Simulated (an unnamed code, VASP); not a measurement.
**MoS2 in two plane-wave programs**

Wanted: the spread between two codes on one cell, functional and k mesh. Of the first pair: The structure shown is the start of the unnamed-code relaxation below; VASP solves that cell, so the two are compared at the walk's first step.

Method: plane waves, with VASP 6.6.1 beside it; r2SCAN with D3(BJ), in the unnamed code.

## (1) Starting point

Symmetry: P6_3/mmc, No. 194, hexagonal system. The conventional cell has a = 3.170 Å, b = 3.170 Å, c = 12.350 Å, α = 90.00°, β = 90.00°, γ = 120.00°. Nearest to S lie 3 Mo at 2.40 Å. Nearest to Mo lie 6 S at 2.40 Å. Farther neighbours and most contacts between anions are not listed.

Structure file:

```cif
data_structure
_symmetry_space_group_name_H-M 'P6_3/mmc'
_symmetry_Int_Tables_number 194
_cell_length_a 3.1700
_cell_length_b 3.1700
_cell_length_c 12.3500
_cell_angle_alpha 90.000
_cell_angle_beta 90.000
_cell_angle_gamma 120.000
_cell_volume 107.48
loop_
_atom_site_label
_atom_site_type_symbol
_atom_site_symmetry_multiplicity
_atom_site_Wyckoff_symbol
_atom_site_fract_x
_atom_site_fract_y
_atom_site_fract_z
_atom_site_occupancy
S1 S 4 f 0.66667 0.33333 0.62368 1
Mo1 Mo 2 d 0.33333 0.66667 0.75000 1
```

## (2) the unnamed code: relaxation, r2SCAN with D3(BJ)

The unnamed code runs on its default PAW (the set named soft_2) files.

The two programs are compared at the cell with which this relaxation starts, whose forces are those of its first step.

input.yaml

```yaml
crystal:
  lattice:
    - [3.17, 0.0, 0.0]
    - [-1.585, 2.74530053, 0.0]
    - [0.0, 0.0, 12.35]
  atoms:
    - { symbol: S, position: [0.3333333333, 0.6666666667, 0.0] }
    - { symbol: Mo, position: [0.0, 0.0, 0.1263157895] }
    - { symbol: S, position: [0.3333333333, 0.6666666667, 0.2526315789] }
    - { symbol: S, position: [0.0, 0.0, 0.5] }
    - { symbol: Mo, position: [0.3333333333, 0.6666666667, 0.6263157895] }
    - { symbol: S, position: [0.0, 0.0, 0.7526315789] }
kpoints:
  mp_grid: { grid: [8, 8, 2] }
scf:
  occupations: { method: fixed }
  max_iter: 120
hamiltonian:
  xc: r2scan
  dispersion: d3bj
output: {}
relax:
  f_tol: 0.01
  max_steps: 40
  cell: { fix: [a, b, angles] }
```

Run with:

```
dft run input.yaml --threads 4 --pin off --max-ram 10240MiB --backend cpu --events-out ev --progress --plain --runs-dir out
```

Numbers of over 12 decimals in the logs are rounded to 6 here.

Log:

```text
Warning: the engine holds no damping parameters fitted to this dispersion correction and functional, so the run takes those fitted to r2scan beside the three-body term, which d3bj leaves out (hamiltonian.dispersion, under Limitations)
Engine: dft, x86_64-unknown-linux-gnu
Pseudopotentials: kind: paw
Pseudopotential: S, paw, valence charge 6, recommended cutoff 500 eV (meta_gga), S.paw
Pseudopotential: Mo, paw, valence charge 14, recommended cutoff 500 eV (meta_gga), Mo.paw
Functional definition: r2SCAN
  parameter k0 = 0.174
  parameter k1 = 0.065
  parameter a1 = 4.9479
  exchange = r2scan_x(k0 = k0, k1 = k1, a1 = a1)
  correlation = r2scan_c
Crystal: 6 atoms, lattice volume = 107.477 Å³
Basis set: ecut = 500 eV, 2763 PW (Γ), exchange–correlation on 96×96×384 points (64 copies of the dense FFT grid, shifted against one another)
Bands: 32, of which v1, the nominal top of the filled ones, is band 26 counted from 1 (25 counted from 0)
Symmetry: 24 space group operations
Space group: P63/mmc (ITA 194), of the structure as read, at distance tolerance 4.8e-5 Å
k-points: 20 of 128
Non-local potential: S, projectors of the file, l = 0: 2, l = 1: 2, l = 2: 2
Non-local potential: Mo, projectors of the file, l = 0: 3, l = 1: 2, l = 2: 2, l = 3: 1
PAW form: soft (Blöchl's): semilocal exchange-correlation on the pseudo side does not see the compensation charge
PAW frozen core: S, regenerated for the run's functional (the file was generated under x = pbe(κ = 0.804, μ = 0.219515), c = pbe(β = 0.066725))
PAW frozen core: Mo, regenerated for the run's functional (the file was generated under x = pbe(κ = 0.804, μ = 0.219515), c = pbe(β = 0.066725))
PAW one-centre angular grid: S, 302 points (default); XC on 160 Gauss nodes
PAW one-centre angular grid: Mo, 590 points (default); XC on 160 Gauss nodes
Initial density: superposition of atomic densities (neutral atoms: chi_scale 0, normalization atom), corrected by the library's trained network
Initial wavefunctions: pseudopotential atomic-orbital guess
Functional: x = r2scan, c = r2scan; τ floored in thin density (d = 2e-4 eV/Å³)
SCF iter   1: F=—  HF=-13565.402111 eV  |F-HF|=—  |Δ(HF+E_count)|=         —  Δρ=1.04e-2  dr2=1.53e-1  dr2_τ=1.02e-1  ethr=1.77e-3  ⟨swp⟩=5.2  Hψ=2446  notcnv=0  defer=59
preconditioner: auto → Resta (q_TF=auto, 2.417 Å⁻¹)  ε∞=7.8  [insulator: Δε(μ)=1.087 eV  Ē_g=8.263 eV  n_scr=26 (ndim 8)  ℏωp=21.5 eV  f_vac=0.017  ε∞_Penn≈7.8]
SCF iter   2: F=—  HF=-13565.482629 eV  |F-HF|=—  |Δ(HF+E_count)|=   8.05e-2  Δρ=5.19e-3  dr2=1.16e-2  dr2_τ=5.31e-3  ethr=2.94e-4  ⟨swp⟩=2.5  Hψ=1207  notcnv=0  defer=73
SCF iter   3: F=—  HF=-13565.487508 eV  |F-HF|=—  |Δ(HF+E_count)|=   4.88e-3  Δρ=2.96e-3  dr2=4.76e-3  dr2_τ=3.47e-4  ethr=2.24e-5  ⟨swp⟩=2.0  Hψ=900  notcnv=0  defer=78
SCF iter   4: F=—  HF=-13565.490459 eV  |F-HF|=—  |Δ(HF+E_count)|=   2.95e-3  Δρ=2.85e-4  dr2=1.02e-4  dr2_τ=9.41e-6  ethr=9.16e-6  ⟨swp⟩=3.5  Hψ=1137  notcnv=0  defer=78
SCF iter   5: F=—  HF=-13565.490481 eV  |F-HF|=—  |Δ(HF+E_count)|=   2.20e-5  Δρ=9.38e-5  dr2=2.37e-5  dr2_τ=1.37e-6  ethr=1.95e-7  ⟨swp⟩=2.9  Hψ=1121  notcnv=0  defer=76
SCF iter   6: F=—  HF=-13565.490490 eV  |F-HF|=—  |Δ(HF+E_count)|=   8.08e-6  Δρ=1.98e-5  dr2=6.95e-7  dr2_τ=4.27e-8  ethr=4.56e-8  ⟨swp⟩=2.0  Hψ=865  notcnv=0  defer=28
SCF iter   7: F=-13565.490490 eV  HF=-13565.490490 eV  |F-HF|=1.03e-8  |Δ(HF+E_count)|=   2.05e-7  Δρ=4.23e-6  dr2=1.95e-8  dr2_τ=6.74e-10  ethr=1.92e-10  ⟨swp⟩=5.0  Hψ=2499  notcnv=0
SCF 1 converged in 7 iterations: F = -13565.490490 eV  dr2 = 1.95e-8
  greatest PAW one-centre occupation: 0.996 electrons in one spin orbital (limit 2), on the Mo atom at site 4 (counted from 0), in its partial waves of l = 0
relax step   1: F+E_penalty+E_count = -13565.49048974 eV  Δ(F+E_penalty+E_count) = +0.000e0 eV  max|allowed force component| = 1.326e-1 eV/Å  Δτ_max = 0.0000 Å  P = -0.716 GPa  Ω = 107.477 Å³  fix = [a, b, alpha, beta, gamma]  reactions: a -0.494, b -0.494 GPa  (7 SCF iters, dr2 threshold 1.00e-7 eV, accepted)
[...]
relax step   2: F+E_penalty+E_count = -13565.49147212 eV  Δ(F+E_penalty+E_count) = -9.824e-4 eV  max|allowed force component| = 7.892e-2 eV/Å  Δτ_max = 0.0129 Å  P = +0.252 GPa  Ω = 107.677 Å³  energy of the carried Pulay correction = -4.777e-5 eV  fix = [a, b, alpha, beta, gamma]  reactions: a +0.104, b +0.104 GPa  (5 SCF iters, dr2 threshold 6.00e-7 eV, accepted)
[...]
relax step   3: F+E_penalty+E_count = -13565.49223798 eV  Δ(F+E_penalty+E_count) = -7.659e-4 eV  max|allowed force component| = 2.971e-5 eV/Å  Δτ_max = 0.0079 Å  P = -0.055 GPa  Ω = 107.366 Å³  energy of the carried Pulay correction = +2.662e-5 eV  fix = [a, b, alpha, beta, gamma]  reactions: a -0.099, b -0.099 GPa  (5 SCF iters, dr2 threshold 6.00e-7 eV, accepted)
[...]
relax step   4: F+E_penalty+E_count = -13565.49220804 eV  Δ(F+E_penalty+E_count) = +2.994e-5 eV  max|allowed force component| = 8.006e-6 eV/Å  Δτ_max = 0.0000 Å  P = -0.056 GPa  Ω = 107.366 Å³  fix = [a, b, alpha, beta, gamma]  reactions: a -0.098, b -0.098 GPa  stress off target by 2.90e-2 GPa on what of the cell is left free  SCF on the basis re-selected at this cell (its energy is not comparable with the rows above)  (5 SCF iters)
basis re-selected at this cell: Δ(F+E_penalty+E_count) = +2.994e-5 eV, ΔP = -0.000 GPa vs the last step (what re-selecting the basis moved, of the pressure what is left beyond the Pulay correction that the steps carried, after the strain that the cell walked since its last selection, with what the two solves' SCF thresholds leave and, on support functions, any second-order correction that the steps lacked; it is no measure of the basis error at this ecutwfc). The dense FFT grid was sized anew with the basis: this SCF ran on 24×24×90 points, the steps before it on 24×24×96, so part of this shift can come from that change (see relax.cell in the input reference). [rest of the remark cut]
SCF converged after 5 iterations
Free energy (F): -13565.492208 eV
Harris-Foulkes:  -13565.492208 eV  (|F-HF|=7.28e-12)
Internal energy: -13565.492208 eV  (E = F + TS)
E sigma→0 (E₀):  -13565.492208 eV
Fermi energy:    10.793769 eV
--- Per-component energies (eV) ---
  E_band       = -353.374178
  E_kinetic    = 1310.465727
  E_local      = -3957.998385  (includes V_loc(G=0)·N_el)
  E_nonlocal   = 396.999009
  E_hartree    = 1523.292525
  E_xc         = -725.662677
  E_vxc        = -892.529432  (∫ρ·V_xc dr)
  E_paw        = -8871.722657  (= ΣΔE_a)
  E_vpaw       = -308.358058  (= ΣTr[D̂ρ^β])
  E_aug_tail   = 0.000016  (compensation charges beyond the density's cutoff)
  E_vtau       = 51.461944  (kinetic-family band-sum trace: ∫τ·v_τ [+ j·A + Jᵃ·Aᵃ] dr)
  E_ewald      = -3238.782131
  E_disp       = -1.202160  (pairwise vdW)
  E_core_change = -0.881474  (= ΣΔE_core)
  E_smearing   = -0.000000  (= −TS)
  E_closure    = 0.000000  (closes the sum)
  Σ components = -13565.492208   (vs F -13565.492208, Δ=0.00e0)
--- Forces (eV/Å), atoms counted from 1 ---
  atom   1  S      0.00000000     0.00000000    -0.00000801
  atom   2  Mo    -0.00000000     0.00000000     0.00000000
  atom   3  S     -0.00000000     0.00000000     0.00000801
  atom   4  S     -0.00000000    -0.00000000    -0.00000801
  atom   5  Mo     0.00000000    -0.00000000     0.00000000
  atom   6  S      0.00000000    -0.00000000     0.00000801
  max |Σ_I F_I| component: 1.16e-17 eV/Å
--- Stress (GPa, compression-positive) ---
       -0.098418       0.000000      -0.000000
       -0.000000      -0.098418       0.000000
       -0.000000       0.000000       0.029008
  P = ⅓ Tr σ = -0.0559 GPa (-0.559 kbar)
--- Relaxed structure (3 steps of the walk, 3 accepted, 1 SCFs on fresh bases) ---
  F+E_penalty+E_count = -13565.49220804 eV   max|allowed force component| = 8.006e-6 eV/Å   (the final SCF, on the basis selected at the relaxed cell)
  cell:  # Å, volume = 107.3661 Å³
    - [3.170000, 0, 0.0]
    - [-1.585000, 2.745301, 0.0]
    - [0.0, 0.0, 12.337238]
  atoms:
    - { symbol: S, position: [0.333333, 0.666667, 0.000404977] }
    - { symbol: Mo, position: [9.251858539620014e-18, -5.088522196306344e-17, 0.126316] }
    - { symbol: S, position: [0.333333, 0.666667, 0.252227] }
    - { symbol: S, position: [9.251858539620045e-18, -5.088522196306337e-17, 0.500405] }
    - { symbol: Mo, position: [0.333333, 0.666667, 0.626316] }
    - { symbol: S, position: [9.251858539620045e-18, -5.088522196306337e-17, 0.752227] }
```

It took 4.5 s on 4 threads of Intel Xeon 6975P-C (Granite Rapids), shared host; peak memory 0.71 GiB.

In the SCF lines HF is the Harris–Foulkes energy and dr2 the Hartree energy of the density residual, in eV; the loop may stop once dr2 is under the threshold and the program's other checks hold. Hψ counts applications of the Hamiltonian.

## (3) VASP: single point, r2SCAN with D3(BJ), start cell, pair 1

The same cell, functional and mesh now go to VASP, with its own data sets.

Lines of VASP's logs that name or quote its potential files are left out.

INCAR

```
SYSTEM = MoS2
PREC = Accurate
ENCUT = 440
EDIFF = 1E-06
NELM = 120
ISMEAR = 0
SIGMA = 0.01
LREAL = .FALSE.
ALGO = Normal
METAGGA = R2SCAN
IVDW = 12
VDW_S6 = 1
VDW_S8 = 0.78981345
VDW_A1 = 0.49484001
VDW_A2 = 5.73083694
LASPH = .TRUE.
NBANDS = 32
LORBIT = 11
LWAVE = .FALSE.
LCHARG = .FALSE.
ISIF = 2
GGA_COMPAT = .FALSE.
EFERMI = MIDGAP
LMIXTAU = .TRUE.
KPAR = 2
```

POSCAR

```
MoS2
1.0
    3.1700000000      0.0000000000      0.0000000000
   -1.5850000000      2.7453010000      0.0000000000
    0.0000000000      0.0000000000     12.3500000000
S Mo
4 2
Direct
    0.3333332119      0.6666664238      0.0000000000
    0.3333332119      0.6666664238      0.2526315789
    0.0000000000      0.0000000000      0.5000000000
    0.0000000000      0.0000000000      0.7526315789
    0.0000000000      0.0000000000      0.1263157895
    0.3333332119      0.6666664238      0.6263157895
```

KPOINTS

```
Automatic mesh
0
Gamma
8 8 2
0 0 0
```

The projector-augmented-wave data sets are S and Mo_sv (PBE family, release 64).

Run with:

```
mpirun -np 2 vasp_std
```

Log:

```text
[banner, memory and clock lines left out]
running    2 mpi-ranks, on    1 nodes
 distrk:  each k-point on    1 cores,    2 groups
 distr:  one band on    1 cores,    1 groups

 POSCAR found type information on POSCAR S Mo
 POSCAR found :  2 types and       6 ions
|                                                                             |
|               ----> ADVICE to this user running VASP <----                  |
|                                                                             |
|     You enforced a specific xc type in the INCAR file but a different       |
|     [... a line on the potential file left out ...]
|     I HOPE YOU KNOW WHAT YOU ARE DOING!                                     |
|                                                                             |

 LDA part: xc-table for (None), standard interpolation
 POSCAR, INCAR and KPOINTS ok, starting setup
 FFT: planning ... GRIDC
 FFT: planning ... GRID_SOFT
 FFT: planning ... GRID
 WAVECAR not read
 entering main loop
       N       E                     dE             d eps       ncg     rms          rms(c)
DAV:   1     0.361200764429E+03    0.36120E+03   -0.27952E+04  1440   0.139E+03
DAV:   2    -0.868788035207E+02   -0.44808E+03   -0.43735E+03  1592   0.377E+02
DAV:   3    -0.108891818971E+03   -0.22013E+02   -0.21829E+02  1640   0.751E+01
DAV:   4    -0.109347012854E+03   -0.45519E+00   -0.45403E+00  1576   0.109E+01
DAV:   5    -0.109357516998E+03   -0.10504E-01   -0.10499E-01  1624   0.158E+00    0.382E+01
DAV:   6    -0.989866337893E+02    0.10371E+02   -0.20947E+01  1440   0.311E+01    0.134E+01
DAV:   7    -0.941297437208E+02    0.48569E+01   -0.62855E+00  1440   0.134E+01    0.666E+00
DAV:   8    -0.921007811110E+02    0.20290E+01   -0.18704E+00  1584   0.819E+00    0.416E+00
DAV:   9    -0.904282752141E+02    0.16725E+01   -0.29405E-01  1464   0.360E+00    0.163E+00
DAV:  10    -0.896937476035E+02    0.73453E+00   -0.33774E-01  1496   0.395E+00    0.606E-01
DAV:  11    -0.897324355197E+02   -0.38688E-01   -0.11817E-02  1576   0.615E-01    0.681E-01
DAV:  12    -0.895090829594E+02    0.22335E+00   -0.38958E-02  1368   0.146E+00    0.620E-01
DAV:  13    -0.895579770352E+02   -0.48894E-01   -0.19966E-03  1520   0.287E-01    0.654E-01
DAV:  14    -0.900382816788E+02   -0.48030E+00   -0.32910E-01  1328   0.306E+00    0.143E+00
[...]
DAV:  22    -0.900476867929E+02   -0.12675E-02   -0.22777E-03  1408   0.287E-01    0.124E-01
DAV:  23    -0.900475911572E+02    0.95636E-04   -0.91719E-04  1560   0.128E-01    0.790E-02
DAV:  24    -0.900476123137E+02   -0.21156E-04   -0.73589E-05  1408   0.404E-02    0.102E-01
DAV:  25    -0.900476156196E+02   -0.33059E-05   -0.29807E-06  1288   0.938E-03    0.892E-02
DAV:  26    -0.900475952554E+02    0.20364E-04   -0.24901E-05  1440   0.256E-02    0.489E-02
DAV:  27    -0.900476164503E+02   -0.21195E-04   -0.37533E-05  1344   0.318E-02    0.244E-02
DAV:  28    -0.900476132571E+02    0.31932E-05   -0.61342E-06  1496   0.114E-02    0.259E-02
DAV:  29    -0.900476133704E+02   -0.11329E-06   -0.34680E-07   808   0.316E-03
   1 F= -.91248004E+02 E0= -.91248004E+02  d E =0.000000E+00
```

Hardware: 2 MPI ranks of Intel Xeon Platinum 8375C at 2.90GHz (Ice Lake), shared host.

(Part 1 of 2 ends here.)

[Lines on the potential files, build, host, timing and source positions are cut from VASP's logs without a mark.]

[Logs are printed without paths, hosts, clocks, repeated set-up lines and the standing remarks that a program may print on its own settings, such as how far it seeks lower states.]

[Hosts, paths, dates, database ids (printed as entryN), source tags and the programs' standing remarks are cut or masked in the printed files.]

[VASP runs that did not converge can be left out without a line of their own.]
